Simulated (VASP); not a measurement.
# GePd (P-6m2) in VASP: notebook

Aim: see how the results for GePd move with the level of theory and the settings. Levels: PBE, PBE+U. Tasks: relaxation of cell and atoms, single point.

Everything below comes from runs of VASP 6.6.1. Logs are shortened: lines on timing, memory, paths and dates and some standing lists are left out, and cuts for length are marked.

## (1) The cell of the first run

It takes space group P-6m2 (No. 187, hexagonal). The conventional cell has a = 3.629 Å, b = 3.629 Å, c = 3.057 Å, α = 90.00°, β = 90.00°, γ = 120.00°. Within 3.4 Å of Ge (site symmetry -6m2) lie 6 Pd at 2.59 Å and 2 Ge at 3.06 Å. Pd (site symmetry -6m2) has 6 Ge at 2.59 Å and 2 Pd at 3.06 Å within 3.4 Å.

The cell was generated, and may not be a known phase.

## (2) Relaxation of cell and atoms, PBE

File INCAR:

```
ALGO = Normal
EDIFF = 1E-7
EDIFFG = -0.01
ENCUT = 500
GGA = PE
GGA_COMPAT = False
IBRION = 2
ISIF = 3
ISMEAR = 0
LASPH = True
LCHARG = False
LREAL = False
LWAVE = False
NELM = 120
NELMIN = 4
NSW = 100
PREC = Accurate
SIGMA = 0.1
```

File KPOINTS:

```
k-points
0
Gamma
  18 18 18
```

File POSCAR:

```
GePd
1.0
    3.6294226277      0.0000000000      0.0000000000
   -1.8147113139      3.1431721967      0.0000000000
    0.0000000000      0.0000000000      3.0565119823
Ge Pd
1 1
Direct
    0.3333333333      0.6666666667      0.5000000000
    0.0000000000      0.0000000000      0.0000000000
```

Potentials or basis: VASP PAW PBE potentials, release 64 (Ge_d, Pd).

The run is started by

```bash
> cat potpaw_PBE.64/Ge_d/POTCAR potpaw_PBE.64/Pd/POTCAR > POTCAR
> mpirun -np 1 vasp_std > vasp.out
```

OUTCAR:

```text
EDIFF = 1E-7
   EDIFFG = -0.01
   ENCUT = 500
   GGA = PE
   IBRION = 2
   ISIF = 3
   ISMEAR = 0
   LASPH = True
   LREAL = False
   NELM = 120
   NELMIN = 4
   NSW = 100
   PREC = Accurate

 ion  position               nearest neighbor table
   1  0.333  0.667  0.500-   2 2.59   2 2.59   2 2.59   2 2.59   2 2.59   2 2.59
   2  0.000  0.000  0.000-   1 2.59   1 2.59   1 2.59   1 2.59   1 2.59   1 2.59

  LATTYP: Found a hexagonal cell.
 ALAT       =     3.6294226277
 C/A-ratio  =     0.8421482687

  Lattice vectors:

 A1 = (   3.6294226277,   0.0000000000,   0.0000000000)
 A2 = (  -1.8147113139,   3.1431721967,   0.0000000000)
 A3 = (   0.0000000000,   0.0000000000,   3.0565119823)

Analysis of symmetry for initial positions (statically):
=====================================================================
 Subroutine PRICEL returns:
 Original cell was already a primitive cell.

 Routine SETGRP: Setting up the symmetry group for a
 hexagonal supercell.

 Subroutine GETGRP returns: Found 12 space group operations
 (whereof 12 operations were pure point group operations)
 out of a pool of 24 trial point group operations.

The static configuration has the point symmetry D_3h.

Analysis of symmetry for dynamics (positions and initial velocities):
=====================================================================
 Subroutine PRICEL returns:
 Original cell was already a primitive cell.

 Routine SETGRP: Setting up the symmetry group for a
 hexagonal supercell.

 Subroutine GETGRP returns: Found 12 space group operations
 (whereof 12 operations were pure point group operations)
 out of a pool of 24 trial point group operations.

The dynamic configuration has the point symmetry D_3h.

 Subroutine INISYM returns: Found 12 space group operations
 (whereof 12 operations are pure point group operations),
 and found     1 'primitive' translations

----------------------------------------------------------------------------------------

                                     Primitive cell

  volume of cell :      34.8684

  direct lattice vectors                    reciprocal lattice vectors
     3.629422628  0.000000000  0.000000000     0.275525918  0.159074963  0.000000000
[... 94 lines left out ...]
   POTIM  = 0.5000    time-step for ionic-motion
   TEBEG  =    0.0;   TEEND  =   0.0 temperature during run
   PSTRESS=    0.0 pullay stress
   NELECT =      24.0000    total number of electrons
   NUPDOWN=      -1.0000    fix difference up-down
   EMIN   =  10.00;   EMAX   =-10.00  energy-range for DOS
   EFERMI =   0.00;   METHOD = LEGACY
   ISMEAR =     0;   SIGMA  =   0.10  broadening in eV -4-tet -1-fermi 0-gaus
   EFERMI_NEDOS =   21; number of points for ismear=-14 and -15
   IALGO  =     38    algorithm
   IMIX   =      4    mixing-type and parameters
     AMIX     =   0.40;   BMIX     =  1.00
     AMIX_MAG =   1.60;   BMIX_MAG =  1.00
  volume/ion in A,a.u.               =      17.43       117.65
  Fermi-wavevector in a.u.,A,eV,Ry     =   1.445444  2.731493 28.426770  2.089309
  Thomas-Fermi vector in A             =   2.563625
   LORBIT       =      0    0 simple, 1 ext, 2 COOP (PROOUT), +10 PAW based schemes
   GGA     = PE    functional components
   LHFCALC =     F    Hartree Fock is set to
   AEXX    =    0.0000 exact exchange contribution
   IVDW    =     0    specifies the selected vdW correction
   LEPSILON=     F    determine dielectric tensor
   LRPA    =     F    only Hartree local field effects (RPA)
 conjugate gradient relaxation of ions
 non-spin polarized calculation
 Gauss-broadening in eV      SIGMA  =   0.10
  energy-cutoff  :      500.00
  volume of cell :       34.87
 maximum number of plane-waves:       917
 NGX is ok and might be reduce to    28
   NGX = 13   NGY = 13   NGZ = 11

--------------------------------------- Ionic step        1  -------------------------------------------

 number of electron      24.0000001 magnetization

 Free energy of the ion-electron system (eV)
  ---------------------------------------------------
  ext. energy  EPLUGINS =         0.00000000
  ---------------------------------------------------
  free energy    TOTEN  =       -10.24808241 eV

  energy without entropy =      -10.24395533  energy(sigma->0) =      -10.24601887

------------------------ aborting loop because EDIFF is reached ----------------------------------------

  FORCE on cell =-STRESS in cart. coord.  units (eV):
  Direction    XX          YY          ZZ          XY          YZ          ZX
  --------------------------------------------------------------------------------------
  -------------------------------------------------------------------------------------
  Total        0.1612800      0.1612800     -0.2511482     -0.0000000      0.0000000      0.0000000
  in kB        7.4106988      7.4106988    -11.5400826     -0.0000000      0.0000000      0.0000000
  external PRESSURE =       1.0937717 kB  Pullay stress =       0.0000000 kB
[... 239 lines left out ...]
--------------------------------------- Ionic step        8  -------------------------------------------

 number of electron      24.0000003 magnetization

 Free energy of the ion-electron system (eV)
  ---------------------------------------------------
  ext. energy  EPLUGINS =         0.00000000
  ---------------------------------------------------
  free energy    TOTEN  =       -10.26159033 eV

  energy without entropy =      -10.25752930  energy(sigma->0) =      -10.25955981

 E-fermi :   7.8260     XC(G=0): -11.7101

 val. band max:        7.8236740609   @ k =   0.1667   0.1111   0.0000
 cond. band min:       7.8320761283   @ k =   0.3333   0.2222   0.5000
 fundamental gap:      0.0084020674
 Fermi energy:         7.8260031262

 k-point     1 :       0.0000    0.0000    0.0000
  band No.  band energies     occupation
      1     -17.1437      2.00000
      2     -17.0713      2.00000
      3     -17.0713      2.00000
      4     -17.0626      2.00000
      5     -17.0626      2.00000
      6      -3.8039      2.00000
[... 433 lines left out ...]
      3     -17.0649      2.00000
      4     -17.0625      2.00000
      5     -17.0622      2.00000
      6      -2.1494      2.00000
[... 8 lines left out ...]
     15      15.2507      0.00000
     16      18.7921      0.00000

 [... further k-points ...]

------------------------ aborting loop because EDIFF is reached ----------------------------------------

  FORCE on cell =-STRESS in cart. coord.  units (eV):
  Direction    XX          YY          ZZ          XY          YZ          ZX
  --------------------------------------------------------------------------------------
  -------------------------------------------------------------------------------------
  Total       -0.0002468     -0.0002468      0.0046388      0.0000000      0.0000000      0.0000000
  in kB       -0.0112298     -0.0112298      0.2111035      0.0000000      0.0000000      0.0000000
  external PRESSURE =       0.0628813 kB  Pullay stress =       0.0000000 kB
[... 17 lines left out ...]
  FREE ENERGIE OF THE ION-ELECTRON SYSTEM (eV)
  ---------------------------------------------------
  free  energy   TOTEN  =       -10.2615903315 eV

  energy  without entropy=      -10.2575292968  energy(sigma->0) =      -10.25955981

 reached required accuracy - stopping structural energy minimisation
```

OSZICAR:

```text
N       E                     dE             d eps       ncg     rms          rms(c)
DAV:   1     0.152898428631E+03    0.15290E+03   -0.12086E+04 12904   0.351E+03
DAV:   2     0.361690714547E+01   -0.14928E+03   -0.14575E+03 12648   0.592E+02
DAV:   3    -0.101819155640E+02   -0.13799E+02   -0.13740E+02 13464   0.117E+02
DAV:   4    -0.104915728583E+02   -0.30966E+00   -0.30960E+00 14400   0.170E+01
[... 74 lines left out ...]
DAV:   4    -0.102616345624E+02    0.68531E-03   -0.12661E-03 14728   0.508E-01    0.449E-02
DAV:   5    -0.102615931466E+02    0.41416E-04   -0.12893E-04 15416   0.228E-01    0.171E-02
DAV:   6    -0.102615905379E+02    0.26087E-05   -0.11531E-05 16096   0.445E-02    0.711E-03
DAV:   7    -0.102615903542E+02    0.18373E-06   -0.10632E-06 15048   0.117E-02    0.969E-04
DAV:   8    -0.102615903315E+02    0.22696E-07   -0.39610E-08  6496   0.225E-03
   8 F= -.10261590E+02 E0= -.10259560E+02  d E =-.437393E-04
```

It took 24 min on 1 thread of Intel Xeon 8259CL, shared host; peak memory 0.35 GiB.

Results:

| Property | Result |
| --- | --- |
| Free energy | -10.2616 eV |
| Relaxed volume | 17.60 Å³/atom |
| Relaxed cell | a = 3.739 Å, b = 3.739 Å, c = 2.908 Å, α = 90.00°, β = 90.00°, γ = 120.00° |
| Space group after relaxing (to 0.1 Å) | P-6m2 (No. 187) |
| Energy gained by relaxing | 6.8 meV/atom |
| Ionic steps | 8 |
| Pressure after relaxing | 0.0 GPa |
| Band gap on the k mesh | zero (bands 12 and 13 overlap by 5.49 eV) |

Step by step:
```
step  energy change (eV)  largest force (eV/Å)  pressure (GPa)  volume (Å³)
   1              0.0000                0.0000            0.11        34.87
   2             -0.0027                0.0000           -0.01        34.93
   3             -0.0095                0.0000           -0.18        35.09
   4             -0.0121                0.0000           -0.12        35.35
   5             -0.0134                0.0000           -0.19        35.25
   6             -0.0135                0.0000           -0.22        35.27
   7             -0.0130                0.0000            0.74        34.99
   8             -0.0135                0.0000            0.01        35.21
```

Final structure:
```
Ge Pd
1.0
     3.73868    0.00000    0.00000
    -1.86934    3.23780    0.00000
     0.00000    0.00000    2.90839
Ge Pd
1 1
Cartesian
  0.0000 2.1585 1.4542
  0.0000 0.0000 0.0000
```

Levels at points of the mesh, in eV from the Fermi level:
```tsv
k point	band 9	band 10	band 11	band 12	band 13	band 14	band 15	band 16
(0.00, 0.00, 0.00)	-4.34	-2.54	-2.54	3.17	3.17	4.64	5.06	7.72
(0.50, 0.00, 0.00)	-3.12	-3.01	-2.59	-2.31	-0.29	5.48	7.43	10.88
(0.00, 0.00, 0.50)	-4.22	-3.33	-3.33	-0.51	4.26	4.26	8.16	8.55
(0.50, 0.00, 0.50)	-3.22	-2.68	-2.03	-1.45	0.59	2.91	5.19	6.84
```

## (3) Single point, PBE+U

This run uses another cell than the first one, of 17.59 Å³/atom.

File INCAR:

```
PREC = Accurate
ENCUT = 500
EDIFF = 1E-6
ISMEAR = 0
SIGMA = 0.1
LREAL = False
LASPH = True
NELM = 200
ALGO = Normal
ISIF = 2
LWAVE = False
LCHARG = False
LMAXMIX = 4
LDAU = True
LDAUTYPE = 2
LDAUL = -1 2
LDAUU = 0 8
LDAUJ = 0 0
LDAUPRINT = 1
GGA = PE
NBANDS = 19
GGA_COMPAT = False
```

File KPOINTS:

```
regular mesh
0
Gamma
  18 18 18
```

File POSCAR:

```
GePd
1.0
    3.7374091389      0.0000000000      0.0000000000
   -1.8687045695      3.2366912586      0.0000000000
    0.0000000000      0.0000000000      2.9081756289
Ge Pd
1 1
Direct
    0.3333333333      0.6666666667      0.5000000000
    0.0000000000      0.0000000000      0.0000000000
```

Potentials or basis: VASP PAW PBE potentials, release 64 (Ge_d, Pd).

The run is started by

```bash
> cat potpaw_PBE.64/Ge_d/POTCAR potpaw_PBE.64/Pd/POTCAR > POTCAR
> mpirun -np 1 vasp_std > vasp.out
```

OUTCAR:

```text
PREC = Accurate
   ENCUT = 500
   EDIFF = 1E-6
   ISMEAR = 0
   LREAL = False
   LASPH = True
   NELM = 200
   ISIF = 2
   GGA = PE

 ion  position               nearest neighbor table
   1  0.333  0.667  0.500-   2 2.60   2 2.60   2 2.60   2 2.60   2 2.60   2 2.60
   2  0.000  0.000  0.000-   1 2.60   1 2.60   1 2.60   1 2.60   1 2.60   1 2.60

  LATTYP: Found a hexagonal cell.
 ALAT       =     3.7374091389
 C/A-ratio  =     0.7781261084

  Lattice vectors:

 A1 = (   3.7374091389,   0.0000000000,   0.0000000000)
 A2 = (  -1.8687045695,   3.2366912586,   0.0000000000)
 A3 = (   0.0000000000,   0.0000000000,   2.9081756289)

Analysis of symmetry for initial positions (statically):
=====================================================================
 Subroutine PRICEL returns:
 Original cell was already a primitive cell.

 Routine SETGRP: Setting up the symmetry group for a
 hexagonal supercell.

 Subroutine GETGRP returns: Found 12 space group operations
 (whereof 12 operations were pure point group operations)
 out of a pool of 24 trial point group operations.

The static configuration has the point symmetry D_3h.

Analysis of symmetry for dynamics (positions and initial velocities):
=====================================================================
 Subroutine PRICEL returns:
 Original cell was already a primitive cell.

[... 174 lines left out ...]
  o =  0.9541  v =  0.0000  0.5359  0.0000 -0.8443  0.0000  0.0000  0.0000  0.0000  0.0000  0.0000      0.0000  0.0000  0.0000  0.0000  0.0000  0.0000  0.0000  0.0000  0.0000  0.0000
  o =  0.9541  v =  0.0000  0.0000  0.0000  0.0000  0.0000  0.0000  0.5359  0.0000 -0.8443  0.0000      0.0000  0.0000  0.0000  0.0000  0.0000  0.0000  0.0000  0.0000  0.0000  0.0000
  o =  0.9955  v = -0.0992  0.0000 -0.0000  0.0000 -0.9951  0.0000  0.0000  0.0000  0.0000  0.0000      0.0000  0.0000  0.0000  0.0000  0.0000  0.0000  0.0000  0.0000  0.0000  0.0000
  o =  0.9955  v =  0.0000  0.0000  0.0000  0.0000  0.0000 -0.0992  0.0000 -0.0000  0.0000 -0.9951      0.0000  0.0000  0.0000  0.0000  0.0000  0.0000  0.0000  0.0000  0.0000  0.0000
  o =  0.9955  v =  0.0000  0.0000  0.0000  0.0000  0.0000 -0.9951 -0.0000  0.0000 -0.0000  0.0992      0.0000  0.0000  0.0000  0.0000  0.0000  0.0000  0.0000  0.0000  0.0000  0.0000
  o =  0.9955  v = -0.9951 -0.0000  0.0000 -0.0000  0.0992  0.0000  0.0000  0.0000  0.0000  0.0000      0.0000  0.0000  0.0000  0.0000  0.0000  0.0000  0.0000  0.0000  0.0000  0.0000
  o =  1.0147  v =  0.0000  0.0000  0.0000  0.0000  0.0000 -0.0000  0.0000 -1.0000  0.0000  0.0000      0.0000  0.0000  0.0000  0.0000  0.0000  0.0000  0.0000  0.0000  0.0000  0.0000
  o =  1.0147  v = -0.0000  0.0000 -1.0000  0.0000  0.0000  0.0000  0.0000  0.0000  0.0000  0.0000      0.0000  0.0000  0.0000  0.0000  0.0000  0.0000  0.0000  0.0000  0.0000  0.0000

 number of electron      24.0000002 magnetization

 Free energy of the ion-electron system (eV)
  ---------------------------------------------------
  ext. energy  EPLUGINS =         0.00000000
  ---------------------------------------------------
  free energy    TOTEN  =        -7.14129452 eV

  energy without entropy =       -7.13779733  energy(sigma->0) =       -7.13954593

 E-fermi :   7.0412     XC(G=0): -11.5770

 val. band max:        7.0344770370   @ k =   0.4444   0.1111   0.1111
 cond. band min:       7.0451935784   @ k =   0.2778   0.2222   0.3889
 fundamental gap:      0.0107165413
 Fermi energy:         7.0412010675

 k-point     1 :       0.0000    0.0000    0.0000
  band No.  band energies     occupation
      1     -17.8952      2.00000
      2     -17.8375      2.00000
      3     -17.8375      2.00000
      4     -17.8165      2.00000
      5     -17.8165      2.00000
      6      -3.9677      2.00000
[... 505 lines left out ...]
      6      -2.8006      2.00000
[... 11 lines left out ...]
     18      21.9212      0.00000
     19      22.2337      0.00000

 [... further k-points ...]

------------------------ aborting loop because EDIFF is reached ----------------------------------------

  FORCE on cell =-STRESS in cart. coord.  units (eV):
  Direction    XX          YY          ZZ          XY          YZ          ZX
  --------------------------------------------------------------------------------------
  -------------------------------------------------------------------------------------
  Total       -1.8988217     -1.8988217     -2.0964428      0.0000000      0.0000000      0.0000000
  in kB      -86.4773191    -86.4773191    -95.4775035      0.0000000      0.0000000      0.0000000
  external PRESSURE =     -89.4773806 kB  Pullay stress =       0.0000000 kB

 VOLUME and BASIS-vectors are now :
 -----------------------------------------------------------------------------
  energy-cutoff  :      500.00
  volume of cell :       35.18
      direct lattice vectors                 reciprocal lattice vectors
     3.737409139  0.000000000  0.000000000     0.267565033  0.154478744  0.000000000
    -1.868704569  3.236691259  0.000000000     0.000000000  0.308957488  0.000000000
     0.000000000  0.000000000  2.908175629     0.000000000  0.000000000  0.343858187

 POSITION                                       TOTAL-FORCE (eV/Angst)
 -----------------------------------------------------------------------------------
     -0.00000      2.15779      1.45409        -0.000000      0.000000      0.000000
      0.00000      0.00000      0.00000         0.000000      0.000000      0.000000
 -----------------------------------------------------------------------------------
    total drift:                               -0.000001      0.000001     -0.000000

  FREE ENERGIE OF THE ION-ELECTRON SYSTEM (eV)
  ---------------------------------------------------
  free  energy   TOTEN  =        -7.1412945200 eV

  energy  without entropy=       -7.1377973307  energy(sigma->0) =       -7.13954593
```

OSZICAR:

```text
N       E                     dE             d eps       ncg     rms          rms(c)
DAV:   1     0.172502083600E+03    0.17250E+03   -0.11688E+04 16380   0.295E+03
DAV:   2     0.113474373867E+02   -0.16115E+03   -0.15428E+03 14254   0.559E+02
DAV:   3    -0.634400082310E+01   -0.17691E+02   -0.17567E+02 15545   0.114E+02
DAV:   4    -0.679136651338E+01   -0.44737E+00   -0.44715E+00 16171   0.181E+01
DAV:   5    -0.680121103984E+01   -0.98445E-02   -0.98440E-02 16686   0.291E+00    0.127E+01
DAV:   6    -0.695283082313E+01   -0.15162E+00   -0.19286E-01 18571   0.529E+00    0.882E+00
DAV:   7    -0.714168511512E+01   -0.18885E+00   -0.63338E-01 17597   0.650E+00    0.177E+00
DAV:   8    -0.714156056329E+01    0.12455E-03   -0.61002E-02 19026   0.356E+00    0.349E-01
DAV:   9    -0.714132726476E+01    0.23330E-03   -0.45793E-03 18294   0.911E-01    0.629E-02
DAV:  10    -0.714129665016E+01    0.30615E-04   -0.21264E-04 19166   0.199E-01    0.169E-02
DAV:  11    -0.714129473350E+01    0.19167E-05   -0.63204E-06 15254   0.235E-02    0.975E-03
DAV:  12    -0.714129452005E+01    0.21345E-06   -0.65592E-07 10725   0.718E-03
   1 F= -.71412945E+01 E0= -.71395459E+01  d E =-.349719E-02
```

stdout:

```text
POSCAR found type information on POSCAR GePd
 POSCAR found :  2 types and       2 ions
 scaLAPACK will be used
 LDA part: xc-table for (Slater+PW92), standard interpolation
 POSCAR, INCAR and KPOINTS ok, starting setup
 FFT: planning ... GRIDC
 FFT: planning ... GRID_SOFT
 FFT: planning ... GRID
 WAVECAR not read
 entering main loop
```

Wall time 4.1 min (1 thread of Intel Xeon 8259CL, shared host); peak memory 0.35 GiB.

What came out:

| Item | Value |
| --- | --- |
| Free energy | -7.1413 eV |
| Pressure | -8.9 GPa |
| Band gap on the k mesh | zero (bands 12 and 13 overlap by 6.14 eV) |

Eigenvalues of the final occupation matrices:
```tsv
site	spin	trace	eigenvalues
site 2 d	1	4.91	0.95 0.95 1.00 1.00 1.01
site 2 d	2	4.91	0.95 0.95 1.00 1.00 1.01
```

Caveat: the cell stands under tension; U without spin polarisation on a metal has little footing; the U is typed as a test and isn't derived for this compound.
